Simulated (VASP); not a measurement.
# SiMo3: structure and properties in VASP, part 2 of 5

Aim: relax SiMo3, then compute properties on the relaxed cell. The start is a cell from a database of measured crystal structures.

VASP 6.6.1; PBEsol; plane waves and PAW (Si, Mo_sv).

Still holding for the runs below: The k-mesh is coarse for a metal.

So far. Step 2 (Full relaxation (PBEsol)): It ends with forces that vanish by symmetry and a pressure of -0.04 GPa. The volume lies -1.4 % from that of the database's start, which holds the thermal and zero-point expansion of its experiment. The relaxed cell has a = 4.867 Å (conventional setting).

### 3. Second relaxation

The basis stayed that of the start cell while the cell moved. A rerun from the cell reached resets it; the error of the finite cutoff stays.

The input, INCAR:

```
SYSTEM = SiMo3
PREC = Accurate
ENCUT = 400
EDIFF = 1E-06
NELM = 100
ISMEAR = 1
SIGMA = 0.2
LREAL = .FALSE.
ALGO = Normal
GGA = PS
NBANDS = 57
LASPH = .TRUE.
LORBIT = 11
LWAVE = .FALSE.
LCHARG = .FALSE.
KPAR = 4
IBRION = 2
NSW = 60
ISIF = 3
EDIFFG = -0.01
```

The input, POSCAR:

```
SiMo3
1.0
    4.8667063328      0.0000000000      0.0000000000
    0.0000000000      4.8667063328      0.0000000000
    0.0000000000      0.0000000000      4.8667063328
Si Mo
2 6
Direct
    0.0000000000      0.0000000000      0.0000000000
    0.5000000000      0.5000000000      0.5000000000
    0.2500000000      0.0000000000      0.5000000000
    0.5000000000      0.7500000000      0.0000000000
    0.7500000000      0.0000000000      0.5000000000
    0.5000000000      0.2500000000      0.0000000000
    0.0000000000      0.5000000000      0.7500000000
    0.0000000000      0.5000000000      0.2500000000
```

The input, KPOINTS:

```
Automatic mesh
0
Gamma
4 4 4
0 0 0
```

Potentials, in the order of the species: Si and Mo_sv (PBE family, release 64).

On the command line:

```
> mpirun -np 4 vasp_std
```

The program printed:

```text
[banner, memory and clock lines left out]
running    4 mpi-ranks, on    1 nodes
 distrk:  each k-point on    1 cores,    4 groups
 distr:  one band on    1 cores,    1 groups

 POSCAR found type information on POSCAR SiMo
 POSCAR found :  2 types and       8 ions
 [... a notice as in an earlier step ...]

 LDA part: xc-table for (Slater+PW92), standard interpolation
 POSCAR, INCAR and KPOINTS ok, starting setup
 FFT: planning ... GRIDC
 FFT: planning ... GRID_SOFT
 FFT: planning ... GRID
 WAVECAR not read
 entering main loop
       N       E                     dE             d eps       ncg     rms          rms(c)
DAV:   1     0.962462492768E+03    0.96246E+03   -0.49056E+04  1172   0.136E+03
DAV:   2    -0.473791193170E+02   -0.10098E+04   -0.97848E+03  1238   0.472E+02
DAV:   3    -0.887368582033E+02   -0.41358E+02   -0.39851E+02  1478   0.867E+01
DAV:   4    -0.895601141643E+02   -0.82326E+00   -0.81580E+00  1392   0.101E+01
DAV:   5    -0.895729344806E+02   -0.12820E-01   -0.12802E-01  1376   0.128E+00    0.472E+01
DAV:   6    -0.853953838999E+02    0.41776E+01   -0.14475E+01  1252   0.172E+01    0.132E+01
DAV:   7    -0.850258228216E+02    0.36956E+00   -0.94259E-01  1424   0.420E+00    0.358E+00
DAV:   8    -0.849658179178E+02    0.60005E-01   -0.12312E-01  1292   0.115E+00    0.595E-01
DAV:   9    -0.849643249922E+02    0.14929E-02   -0.59460E-03  1384   0.324E-01    0.290E-01
DAV:  10    -0.849641534169E+02    0.17158E-03   -0.69562E-04  1387   0.151E-01    0.127E-01
DAV:  11    -0.849641636470E+02   -0.10230E-04   -0.33893E-05  1343   0.275E-02    0.233E-02
DAV:  12    -0.849641611310E+02    0.25160E-05   -0.88387E-06  1358   0.158E-02    0.261E-03
DAV:  13    -0.849641605884E+02    0.54259E-06   -0.22626E-07   837   0.231E-03
   1 F= -.84964161E+02 E0= -.84959380E+02  d E =-.849642E+02
 curvature:   0.00 expect dE= 0.000E+00 dE for cont linesearch  0.000E+00
 trial: gam= 0.00000 g(F)=  0.110E-49 g(S)=  0.107E-03 ort = 0.000E+00 (trialstep = 0.100E+01)
 search vector abs. value=  0.107E-03
 reached required accuracy - stopping structural energy minimisation
```

Run time: 8.8 s. Hardware: 4 MPI ranks of Intel Xeon Platinum 8488C (Sapphire Rapids), shared host; peak memory 0.76 GiB.

From OUTCAR (step 3):

```text
  LATTYP: Found a simple cubic cell.
 ALAT       =     4.8667063328

 Found     10 irreducible k-points:

   ENCUT  =  400.0 eV  29.40 Ry    5.42 a.u.   7.94  7.94  7.94*2*pi/ulx,y,z

   NELECT =      92.0000    total number of electrons

 E-fermi :  12.8275

 k-point     1 :       0.0000    0.0000    0.0000
  band No.  band energies     occupation
    ...
     40      10.6327      2.00000
     41      10.6327      2.00000
     42      10.6327      2.00000
     43      11.2642      2.00000
     44      11.2642      2.00000
     45      14.1328     -0.00000
     46      14.1328     -0.00000
     47      14.1328     -0.00000
     48      14.9782     -0.00000
     49      15.2749     -0.00000
    ...

 k-point     2 :       0.2500    0.0000    0.0000
  band No.  band energies     occupation
    ...
     40      10.5853      2.00000
     41      10.8706      2.00000
     42      10.8706      2.00000
     43      11.3920      2.00000
     44      11.5168      2.00000
     45      13.1464     -0.04661
     46      13.8292     -0.00000
     47      13.8292     -0.00000
     48      14.6433     -0.00000
     49      14.8082     -0.00000
    ...

  Total       -0.0768430     -0.0768430     -0.0768430     -0.0000000      0.0000000      0.0000000
  in kB       -1.0680939     -1.0680939     -1.0680939     -0.0000000      0.0000000      0.0000000
  external PRESSURE =      -1.0680939 kB  Pullay stress =       0.0000000 kB

  energy-cutoff  :      400.00
  volume of cell :      115.27
      direct lattice vectors                 reciprocal lattice vectors
     4.866706333  0.000000000  0.000000000     0.205477777  0.000000000  0.000000000
     0.000000000  4.866706333  0.000000000     0.000000000  0.205477777  0.000000000
     0.000000000  0.000000000  4.866706333     0.000000000  0.000000000  0.205477777

 POSITION                                       TOTAL-FORCE (eV/Angst)
 -----------------------------------------------------------------------------------
      0.00000      0.00000      0.00000         0.000000     -0.000000      0.000000
      2.43335      2.43335      2.43335         0.000000     -0.000000      0.000000
      1.21668      0.00000      2.43335         0.000000      0.000000     -0.000000
      2.43335      3.65003      0.00000         0.000000      0.000000      0.000000
      3.65003      0.00000      2.43335        -0.000000      0.000000     -0.000000
      2.43335      1.21668      0.00000         0.000000     -0.000000      0.000000
      0.00000      2.43335      3.65003        -0.000000      0.000000     -0.000000
      0.00000      2.43335      1.21668        -0.000000     -0.000000      0.000000
 -----------------------------------------------------------------------------------
    total drift:                                0.000000     -0.000000     -0.000000

  FREE ENERGIE OF THE ION-ELECTRON SYSTEM (eV)
  ---------------------------------------------------
  free  energy   TOTEN  =       -84.9641605884 eV

  energy  without entropy=      -84.9498192142  energy(sigma->0) =      -84.95938013

 total charge
# of ion       s       p       d       tot
------------------------------------------
    1        0.711   0.902   0.000   1.613
    2        0.711   0.902   0.000   1.613
    3        2.340   6.211   4.101  12.652
    4        2.340   6.211   4.101  12.652
    5        2.340   6.211   4.101  12.652
    6        2.340   6.211   4.101  12.652
    7        2.340   6.211   4.101  12.652
    8        2.340   6.211   4.101  12.652
--------------------------------------------------
tot         15.464  39.069  24.604  79.137

[... 6 parts as in an earlier step ...]

[... 6 further parts left out ...]
```

CONTCAR:

```
SiMo3
   1.00000000000000
     4.8667063327999998    0.0000000000000000    0.0000000000000000
     0.0000000000000000    4.8667063327999998    0.0000000000000000
     0.0000000000000000    0.0000000000000000    4.8667063327999998
  Si              Mo
     2     6
Direct
     0.0000000000000000    0.0000000000000000    0.0000000000000000
     0.5000000000000000    0.5000000000000000    0.5000000000000000
     0.2500000000000000    0.0000000000000000    0.5000000000000000
     0.5000000000000000    0.7500000000000000    0.0000000000000000
     0.7500000000000000    0.0000000000000000    0.5000000000000000
     0.5000000000000000    0.2500000000000000    0.0000000000000000
     0.0000000000000000    0.5000000000000000    0.7500000000000000
     0.0000000000000000    0.5000000000000000    0.2500000000000000
```

Little changed from the start: no atom moved by 0.005 Å and no cell edge by 0.1 %.

This step gave:

```yaml
free_energy_toten: -84.9642 eV
energy_at_zero_smearing: -84.9594 eV
pressure: -0.1068 GPa
scf_cycles_over_all_ionic_steps: 13
```

It ends with forces that vanish by symmetry and a pressure of -0.11 GPa. The volume moved by under 0.01 %: the run met its threshold at the first step.

### 4. Density, ELF and potential (PBEsol)

The relaxed cell gets a fresh self-consistent run, on a basis set for its own volume, to fix the density and to check the remaining stress.

INCAR: that of step 3 with these lines changed.

```diff
@@ -14,7 +14,5 @@
 LWAVE = .FALSE.
-LCHARG = .FALSE.
-KPAR = 4
-IBRION = 2
-NSW = 60
-ISIF = 3
-EDIFFG = -0.01
+LCHARG = .TRUE.
+ISIF = 2
+LELF = .TRUE.
+LVHAR = .TRUE.
```

POSCAR is that of step 3.

KPOINTS is that of step 3.

On the command line:

```
> mpirun -np 4 vasp_std
```

The program printed:

```text
[banner, memory and clock lines left out]
running    4 mpi-ranks, on    1 nodes
 distrk:  each k-point on    4 cores,    1 groups
 distr:  one band on    1 cores,    4 groups

 POSCAR found type information on POSCAR SiMo
 POSCAR found :  2 types and       8 ions
 [... a notice as in an earlier step ...]

 LDA part: xc-table for (Slater+PW92), standard interpolation
|                                                                             |
|           W    W    AA    RRRRR   N    N  II  N    N   GGGG   !!!           |
|           W    W   A  A   R    R  NN   N  II  NN   N  G    G  !!!           |
|           W    W  A    A  R    R  N N  N  II  N N  N  G       !!!           |
|           W WW W  AAAAAA  RRRRR   N  N N  II  N  N N  G  GGG   !            |
|           WW  WW  A    A  R   R   N   NN  II  N   NN  G    G                |
|           W    W  A    A  R    R  N    N  II  N    N   GGGG   !!!           |
|                                                                             |
|     The number of bands has been changed from the values supplied in        |
|     The orbitals not found in the WAVECAR file will be initialized with     |
|     random numbers, which is usually adequate. For correlated               |
|     calculations, however, you should redo the groundstate calculation.     |
|     I found NBANDS = 57. Now, NBANDS = 60.                                  |
|                                                                             |

 POSCAR, INCAR and KPOINTS ok, starting setup
 FFT: planning ... GRIDC
 FFT: planning ... GRID_SOFT
 FFT: planning ... GRID
 WAVECAR not read
 entering main loop
       N       E                     dE             d eps       ncg     rms          rms(c)
DAV:   1     0.959327710742E+03    0.95933E+03   -0.48868E+04  1208   0.130E+03
DAV:   2    -0.525278267477E+02   -0.10119E+04   -0.97819E+03  1308   0.456E+02
DAV:   3    -0.888667452536E+02   -0.36339E+02   -0.34980E+02  1452   0.825E+01
DAV:   4    -0.895621744590E+02   -0.69543E+00   -0.68815E+00  1456   0.975E+00
DAV:   5    -0.895730218454E+02   -0.10847E-01   -0.10836E-01  1412   0.118E+00    0.472E+01
DAV:   6    -0.853984246014E+02    0.41746E+01   -0.13738E+01  1312   0.163E+01    0.132E+01
DAV:   7    -0.850263937224E+02    0.37203E+00   -0.88012E-01  1460   0.396E+00    0.358E+00
DAV:   8    -0.849658473344E+02    0.60546E-01   -0.10896E-01  1340   0.106E+00    0.602E-01
DAV:   9    -0.849643227370E+02    0.15246E-02   -0.51502E-03  1384   0.303E-01    0.288E-01
DAV:  10    -0.849641530066E+02    0.16973E-03   -0.56278E-04  1420   0.133E-01    0.126E-01
DAV:  11    -0.849641638050E+02   -0.10798E-04   -0.28222E-05  1388   0.257E-02    0.229E-02
DAV:  12    -0.849641611060E+02    0.26990E-05   -0.86480E-06  1328   0.155E-02    0.239E-03
DAV:  13    -0.849641605868E+02    0.51926E-06   -0.15932E-07   684   0.197E-03
   1 F= -.84964161E+02 E0= -.84959380E+02  d E =-.143411E-01
```

Elapsed: 8.2 s, on 4 MPI ranks; peak memory 0.51 GiB; 30 s of CPU time.

OUTCAR, selected parts (step 4):

```text
 Found     10 irreducible k-points:

   k-points           NKPTS =     10   k-points in BZ     NKDIM =     10   number of bands    NBANDS=     60

   NELECT =      92.0000    total number of electrons

 E-fermi :  12.8275

 k-point     2 :       0.2500    0.0000    0.0000
  band No.  band energies     occupation
    ...
     40      10.5853      2.00000
     41      10.8706      2.00000
     42      10.8706      2.00000
     43      11.3920      2.00000
     44      11.5168      2.00000
     45      13.1464     -0.04661
     46      13.8293     -0.00000
     47      13.8293     -0.00000
     48      14.6433     -0.00000
     49      14.8082     -0.00000
    ...

 k-point     3 :       0.5000    0.0000    0.0000
  band No.  band energies     occupation
    ...
     40      10.2299      2.00000
     41      10.3389      2.00000
     42      10.3389      2.00000
     43      11.1353      2.00000
     44      11.1353      2.00000
     45      13.1390     -0.05005
     46      13.1390     -0.05005
     47      13.8008     -0.00000
     48      13.8008     -0.00000
     49      14.3947     -0.00000
    ...

  Total       -0.0772446     -0.0772446     -0.0772446     -0.0000000      0.0000000      0.0000000
  in kB       -1.0736764     -1.0736764     -1.0736764     -0.0000000      0.0000000      0.0000000
  external PRESSURE =      -1.0736764 kB  Pullay stress =       0.0000000 kB

 POSITION                                       TOTAL-FORCE (eV/Angst)
 -----------------------------------------------------------------------------------
      0.00000      0.00000      0.00000         0.000000     -0.000000     -0.000000
      2.43335      2.43335      2.43335         0.000000     -0.000000     -0.000000
      1.21668      0.00000      2.43335        -0.000000      0.000000     -0.000000
      2.43335      3.65003      0.00000        -0.000000     -0.000000     -0.000000
      3.65003      0.00000      2.43335         0.000000     -0.000000      0.000000
      2.43335      1.21668      0.00000         0.000000     -0.000000      0.000000
      0.00000      2.43335      3.65003         0.000000      0.000000      0.000000
      0.00000      2.43335      1.21668         0.000000     -0.000000     -0.000000
 -----------------------------------------------------------------------------------
    total drift:                                0.000000     -0.000000     -0.000000

  FREE ENERGIE OF THE ION-ELECTRON SYSTEM (eV)
  ---------------------------------------------------
  free  energy   TOTEN  =       -84.9641605868 eV

  energy  without entropy=      -84.9498194839  energy(sigma->0) =      -84.95938022

[... 13 parts as in an earlier step ...]

[... 1 further part left out ...]
```

This step gave:

| Item | Value |
| --- | --- |
| SCF cycles | 13 |
| bands | 60 |
| pressure | -0.1074 GPa |

Valence electrons inside each PAW sphere by angular momentum. Sphere charges, by row:

| atom | s (e) | p (e) | d (e) | tot (e) |
| --- | --- | --- | --- | --- |
| Si1 | 0.711 | 0.902 | 0 | 1.613 |
| Si2 | 0.711 | 0.902 | 0 | 1.613 |
| Mo3 | 2.34 | 6.211 | 4.101 | 12.65 |
| Mo4 | 2.34 | 6.211 | 4.101 | 12.65 |
| Mo5 | 2.34 | 6.211 | 4.101 | 12.65 |
| Mo6 | 2.34 | 6.211 | 4.101 | 12.65 |
| Mo7 | 2.34 | 6.211 | 4.101 | 12.65 |
| Mo8 | 2.34 | 6.211 | 4.101 | 12.65 |

ELF in the ac plane at fractional y = 0.000, with atoms of Si and Mo within 0.2 Å of it. It is the smooth field of the valence electrons, not physical close to the nuclei.

Ten even steps from '0' (0.07) to '9' (0.70), each cell a mean:
```
14886433457972
68876444456887
98654555554578
74222355432235
42476334257633
35999843599984
48957954795795
47978953697895
43799533379953
53233245324324
86433456543357
88865544456788
36986433457984
03886433447961
```
Columns run along a (4.9 Å), rows up along c (4.9 Å). Atoms in or near the plane, at fractional coordinates: Si at (0.00, 0.00), Mo at (0.25, 0.50), Mo at (0.75, 0.50).

Valence density in the ac plane at fractional y = 0.000, with atoms of Si and Mo within 0.2 Å of it. It is the smooth field of the valence electrons, not physical close to the nuclei.

Values in e/Å³, 14 rows by 14 columns, each cell a mean:
```
 0.1  0.3  0.4  0.3  0.3  0.4  0.5  0.5  0.5  0.3  0.3  0.4  0.4  0.2
 0.4  0.4  0.4  0.3  0.3  0.3  0.4  0.4  0.4  0.3  0.3  0.3  0.4  0.4
 0.4  0.4  0.3  0.3  0.3  0.3  0.3  0.3  0.3  0.3  0.3  0.3  0.3  0.4
 0.3  0.3  0.4  0.5  0.4  0.3  0.3  0.3  0.3  0.4  0.5  0.4  0.4  0.3
 0.4  0.5  1.1  1.9  1.6  0.8  0.4  0.4  0.5  1.1  1.9  1.6  0.8  0.4
 0.5  1.3  3.6  5.6  5.0  2.3  0.8  0.6  1.2  3.6  5.6  4.9  2.4  0.8
 0.7  2.0  5.3  7.2  6.8  3.7  1.1  0.7  1.9  5.4  7.3  6.7  3.8  1.1
 0.6  1.7  4.5  6.6  6.1  3.0  1.0  0.6  1.6  4.6  6.6  6.0  3.2  1.0
 0.4  0.8  2.1  3.5  3.0  1.3  0.5  0.4  0.7  2.1  3.5  3.0  1.4  0.5
 0.3  0.4  0.5  0.8  0.7  0.4  0.3  0.3  0.4  0.5  0.8  0.7  0.4  0.3
 0.4  0.3  0.3  0.3  0.3  0.3  0.3  0.3  0.3  0.3  0.3  0.3  0.3  0.4
 0.4  0.4  0.3  0.3  0.3  0.3  0.3  0.3  0.3  0.3  0.3  0.3  0.4  0.4
 0.2  0.3  0.4  0.3  0.3  0.4  0.4  0.5  0.4  0.3  0.3  0.4  0.4  0.3
-0.1  0.2  0.4  0.4  0.3  0.4  0.6  0.6  0.5  0.4  0.3  0.4  0.4  0.1
```
Columns run along a (4.9 Å), rows up along c (4.9 Å). Atoms in or near the plane, at fractional coordinates: Si at (0.00, 0.00), Mo at (0.25, 0.50), Mo at (0.75, 0.50).

Electrostatic potential energy in the ac plane at fractional y = 0.000, with atoms of Si and Mo within 0.2 Å of it. With pseudopotentials it is smooth inside the atoms' cores, unlike the true potential.

Values in eV, 14 rows by 14 columns, each cell a mean:
```
-77 -61 -20  -4  -1  -3  -4  -5  -4  -2  -1  -8 -36 -73
-44 -26  -8  -1   0  -1  -3  -3  -2   0   0  -3 -14 -36
 -9  -6  -3  -1   0   0   0   0   0   0  -1  -2  -4  -8
 -2  -3  -6  -8  -7  -3   0   0  -1  -5  -8  -8  -4  -2
 -3 -10 -27 -36 -34 -19  -5  -2  -9 -27 -37 -34 -20  -5
 -7 -27 -50 -60 -58 -41 -15  -7 -26 -50 -60 -57 -41 -16
-10 -35 -59 -69 -67 -50 -22 -11 -34 -59 -69 -66 -50 -23
 -9 -32 -55 -65 -63 -46 -19  -9 -31 -56 -66 -62 -46 -20
 -4 -18 -39 -49 -47 -30  -9  -4 -17 -39 -49 -46 -30  -9
 -2  -4 -12 -19 -17  -7  -1   0  -3 -12 -19 -17  -8  -2
 -4  -4  -3  -2  -1  -1   0   0   0  -1  -2  -2  -3  -4
-25 -14  -5  -1   0   0  -2  -2  -1   0   0  -2  -8 -20
-68 -47 -14  -3   0  -2  -4  -4  -3  -1  -1  -6 -26 -61
-77 -68 -25  -4  -1  -3  -5  -6  -4  -2  -2  -9 -44 -77
```
Columns run along a (4.9 Å; values clipped at the 3rd and 97th percentile), rows up along c (4.9 Å). Atoms in or near the plane, at fractional coordinates: Si at (0.00, 0.00), Mo at (0.25, 0.50), Mo at (0.75, 0.50).

In this run the pressure is -0.11 GPa, small enough to go on.

[end of part 2 of 5]

[Lines on the potential files, build, host, timing and source positions are cut from VASP's logs without a mark.]

[Logs are printed without paths, hosts, clocks, repeated set-up lines and the standing remarks that a program may print on its own settings, such as how far it seeks lower states.]

[Hosts, paths, dates, database ids (printed as entryN), source tags and the programs' standing remarks are cut or masked in the printed files.]

[A measured line is paired with the nearest computed mode of its activity, which favours agreement.]

[In band tables of VASP the shares of atoms and orbitals are scaled to a sum of 1 inside the atoms' spheres.]
